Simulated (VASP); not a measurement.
Level of theory: PBE GGA, VASP's PBE PAW potentials (set 64) (plane waves; VASP).

VASP input:

File POSCAR:
```
Hg4SSe3
1
    6.2023577550     0.0000000000     0.0000000000
    0.0000000000     6.2023577550    -0.0000000000
    0.0000000000     0.0000000000     6.2023577550
Hg Se S
4 3 1
Direct
  0.0060790871   0.9939209129   0.9939209129
  0.4939209129   0.5060790871   0.9939209129
  0.4939209129   0.9939209129   0.5060790871
  0.0060790871   0.5060790871   0.5060790871
  0.2500000000   0.2500000000   0.2500000000
  0.7500000000   0.7500000000   0.2500000000
  0.7500000000   0.2500000000   0.7500000000
  0.2500000000   0.7500000000   0.7500000000
```

### KPOINTS
```
k-points along high-symmetry lines
15
Line-mode
Reciprocal
  0.000000   0.000000   0.000000 ! GAMMA
  0.000000   0.500000   0.000000 ! X

  0.000000   0.500000   0.000000 ! X
  0.500000   0.500000   0.000000 ! M

  0.500000   0.500000   0.000000 ! M
  0.000000   0.000000   0.000000 ! GAMMA

  0.000000   0.000000   0.000000 ! GAMMA
  0.500000   0.500000   0.500000 ! R

  0.500000   0.500000   0.500000 ! R
  0.000000   0.500000   0.000000 ! X

  0.500000   0.500000   0.500000 ! R
  0.500000   0.500000   0.000000 ! M
```

**INCAR**
```
ALGO = Normal   # blocked Davidson
ENCUT = 400   # plane-wave cut-off (eV)
LWAVE = F
LCHARG = F
LASPH = T   # aspherical one-centre terms
SYSTEM = Hg4SSe3
PREC = Accurate
ICHARG = 11   # fixed density
EDIFF = 1E-6
LREAL = F
NELM = 100   # most electronic steps
SIGMA = 0.05
GGA = PE   # PBE
LMAXMIX = 6
ISMEAR = 0   # Gaussian
```

POTCAR, in this order: Hg Se S (PBE.64 set). Program: vasp_std. Read from the step before: CHGCAR.

The run wrote:

OUTCAR:
```
 ion  position               nearest neighbor table
   1  0.006  0.994  0.994-   8 2.62   6 2.71   7 2.71   5 2.71
   2  0.494  0.506  0.994-   8 2.62   6 2.71   7 2.71   5 2.71
   3  0.494  0.994  0.506-   8 2.62   6 2.71   7 2.71   5 2.71
   4  0.006  0.506  0.506-   8 2.62   6 2.71   7 2.71   5 2.71
   5  0.250  0.250  0.250-   1 2.71   2 2.71   3 2.71   4 2.71
   6  0.750  0.750  0.250-   1 2.71   2 2.71   3 2.71   4 2.71
   7  0.750  0.250  0.750-   1 2.71   2 2.71   3 2.71   4 2.71
   8  0.250  0.750  0.750-   1 2.62   2 2.62   3 2.62   4 2.62
  LATTYP: Found a simple cubic cell.
 ALAT       =     6.2023577550
 Subroutine PRICEL returns:
 Original cell was already a primitive cell.
 Subroutine GETGRP returns: Found 24 space group operations
The static configuration has the point symmetry C_3v.
 The point group associated with its full space group is T_d .
The dynamic configuration has the point symmetry C_3v.
 Subroutine INISYM returns: Found 24 space group operations
   k-points           NKPTS =     90   k-points in BZ     NKDIM =     90   number of bands    NBANDS=     43
   number of dos      NEDOS =    301   number of ions     NIONS =      8
   total plane-waves  NPLWV =  64000
   dimension x,y,z NGX =    40 NGY =   40 NGZ =   40
   dimension x,y,z NGXF=    80 NGYF=   80 NGZF=   80
   ions per type =               4   3   1
   PREC   = accura    normal or accurate (medium, high low for compatibility)
...
```

**OSZICAR**
```
       N       E                     dE             d eps       ncg     rms          rms(c)
DAV:   1     0.455579646741E+03    0.45558E+03   -0.29197E+04  7740   0.121E+03
DAV:   2     0.119956940347E+02   -0.44358E+03   -0.43479E+03  8733   0.319E+02
DAV:   3    -0.156127705141E+02   -0.27608E+02   -0.27374E+02  8951   0.760E+01
DAV:   4    -0.160007081659E+02   -0.38794E+00   -0.38650E+00  8618   0.868E+00
DAV:   5    -0.160064208768E+02   -0.57127E-02   -0.57099E-02  8814   0.102E+00
DAV:   6    -0.160065555034E+02   -0.13463E-03   -0.13461E-03  8711   0.153E-01
DAV:   7    -0.160065599293E+02   -0.44259E-05   -0.44256E-05  8841   0.255E-02
DAV:   8    -0.160065600942E+02   -0.16497E-06   -0.16500E-06  6638   0.466E-03
   1 F= -.16006560E+02 E0= -.16004304E+02  d E =-.451194E-02
```

**OUTCAR**
```
 val. band max:        1.0311721507   @ k =   0.0000   0.0000   0.0000

 cond. band min:       1.0686405872   @ k =   0.0000   0.0357   0.0000



 k-point     1 :       0.0000    0.0000    0.0000
  band No.  band energies     occupation
      1     -11.8035      2.00000
      2     -11.2894      2.00000
      3     -11.2894      2.00000
      4     -11.2155      2.00000
      5      -5.6390      2.00000
      6      -5.6390      2.00000
      7      -5.6390      2.00000
      8      -5.4563      2.00000
      9      -5.4563      2.00000
     10      -5.4563      2.00000
     11      -5.2120      2.00000
     12      -5.2120      2.00000
     13      -5.2120      2.00000
     14      -5.1843      2.00000
     15      -5.1843      2.00000
     16      -5.1843      2.00000
     17      -5.0016      2.00000
     18      -5.0016      2.00000
     19      -4.9036      2.00000
     20      -4.9036      2.00000
     21      -4.9036      2.00000
     22      -4.7100      2.00000
     23      -4.7100      2.00000
     24      -4.6484      2.00000
     25      -3.6041      2.00000
     26      -3.6041      2.00000
     27      -3.6041      2.00000
     28      -1.0260      2.00000
     29      -1.0260      2.00000
     30      -1.0260      2.00000
     31      -0.8407      2.00000
     32      -0.8407      2.00000
     33      -0.8407      2.00000
     34       0.0936      2.00000
     35       1.0312      1.51606
     36       1.0312      1.51606
     37       1.0312      1.51606
     38       3.8023      0.00000
     39       3.8023      0.00000
     40       3.8023      0.00000
     41       4.2206      0.00000
     42       4.2206      0.00000
     43       4.5090      0.00000

 k-point     2 :       0.0000    0.0357    0.0000
  band No.  band energies     occupation
      1     -11.8019      2.00000
      2     -11.2906      2.00000
      3     -11.2894      2.00000
      4     -11.2160      2.00000
      5      -5.6389      2.00000
      6      -5.6379      2.00000
...
```

The printed band edges don't mark a real gap: bands 35 to 37 meet at Γ and are only partly filled there, so the gap is zero at this level. The density is held fixed in this step, so its total energy and stress have no physical meaning. Unless said otherwise, spin-orbit coupling is left out, though it shifts the bands of the heavy elements here.

The structure was generated: Hg4SSe3 was put into an ordered model structure (P-43m), which need not be its known phase. It was relaxed first, which changed the volume by +9 %.
